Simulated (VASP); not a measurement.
All values below come from PBEsol GGA, VASP's PBE PAW potentials (set 64) (plane waves; VASP 6.6.1).

Input for VASP

### INCAR
```
ALGO=Normal
EDIFF=1E-7
ENCUT=520
GGA=PS
ICHARG=11
ISMEAR=0
LASPH=.True.
LCHARG=.False.
LORBIT=11
LREAL=.False.
LWAVE=.False.
NELM=100
PREC=Accurate
SIGMA=0.05
SYSTEM=B
```

### KPOINTS
```
k-points along high-symmetry lines
15
Line-mode
Reciprocal
  0.000000   0.000000   0.000000 ! GAMMA
  0.500000  -0.500000   0.500000 ! H

  0.500000  -0.500000   0.500000 ! H
  0.000000   0.000000   0.500000 ! N

  0.000000   0.000000   0.500000 ! N
  0.000000   0.000000   0.000000 ! GAMMA

  0.000000   0.000000   0.000000 ! GAMMA
  0.250000   0.250000   0.250000 ! P

  0.250000   0.250000   0.250000 ! P
  0.500000  -0.500000   0.500000 ! H

  0.250000   0.250000   0.250000 ! P
  0.000000   0.000000   0.500000 ! N
```

**POSCAR**
```
B
2.296960
 -0.4999999855   0.4999999855   0.4999999855
  0.4999999855  -0.4999999855   0.4999999855
  0.4999999855   0.4999999855  -0.4999999855
B
1
Cartesian
  0.0000000000   0.0000000000   0.0000000000
```

POTCAR, in this order: B (PBE.64 set). Program: vasp_std. Read from the step before: CHGCAR.

The resulting files:

**OSZICAR**
```
       N       E                     dE             d eps       ncg     rms          rms(c)
DAV:   1     0.294328745487E+00    0.29433E+00   -0.14399E+03   960   0.446E+02
DAV:   2    -0.388037176192E+01   -0.41747E+01   -0.37597E+01  1160   0.604E+01
DAV:   3    -0.390111962805E+01   -0.20748E-01   -0.20725E-01  1090   0.427E+00
DAV:   4    -0.390112559843E+01   -0.59704E-05   -0.59701E-05  1365   0.468E-02
DAV:   5    -0.390112559929E+01   -0.86240E-09   -0.69760E-09  1075   0.269E-04
DAV:   6    -0.390112559966E+01   -0.36124E-09   -0.15464E-11  1110   0.507E-06
   1 F= -.39011256E+01 E0= -.39005359E+01  d E =-.117940E-02
```

### OUTCAR
```
 val. band max:        9.5441272246   @ k =   0.4643  -0.3929   0.4643

 cond. band min:       9.5939969225   @ k =   0.4643  -0.4643   0.4643



 k-point     1 :       0.0000    0.0000    0.0000
  band No.  band energies     occupation
      1      -8.6494      2.00000
      2      25.9007      0.00000
      3      25.9007      0.00000
      4      25.9007      0.00000
      5      44.2264      0.00000

 k-point     2 :       0.0357   -0.0357    0.0357
  band No.  band energies     occupation
      1      -8.5332      2.00000
      2      25.6005      0.00000
      3      25.6005      0.00000
      4      25.7538      0.00000
      5      43.4923      0.00000

 k-point     3 :       0.0714   -0.0714    0.0714
  band No.  band energies     occupation
      1      -8.1846      2.00000
      2      24.7309      0.00000
      3      24.7309      0.00000
      4      25.3510      0.00000
      5      41.2252      0.00000

 k-point     4 :       0.1071   -0.1071    0.1071
  band No.  band energies     occupation
      1      -7.6036      2.00000
      2      23.3951      0.00000
      3      23.3951      0.00000
      4      24.7853      0.00000
      5      37.9025      0.00000

 k-point     5 :       0.1429   -0.1429    0.1429
  band No.  band energies     occupation
      1      -6.7900      2.00000
      2      21.7559      0.00000
      3      21.7559      0.00000
      4      24.1576      0.00000
      5      34.8630      0.00000

 k-point     6 :       0.1786   -0.1786    0.1786
  band No.  band energies     occupation
      1      -5.7439      2.00000
      2      19.9830      0.00000
      3      19.9830      0.00000
      4      23.5484      0.00000
      5      32.1106      0.00000

 k-point     7 :       0.2143   -0.2143    0.2143
  band No.  band energies     occupation
      1      -4.4661      2.00000
      2      18.2112      0.00000
      3      18.2112      0.00000
      4      23.0095      0.00000
...
```

This crystal is a metal: the "val. band max" and "cond. band min" are only the sampled levels on either side of the Fermi level that this run set from the k-points along the lines, and their spacing is no band gap. That Fermi level and the occupations can be well off those of a regular mesh.

The k-points lie only on high-symmetry lines and don't sample the whole zone, so this step's total energy has no physical meaning. With the density held fixed, VASP also warns that stress and forces are not correct.

The structure was generated: B was put into the bcc type (Im-3m), which need not be its known phase. It was relaxed first.
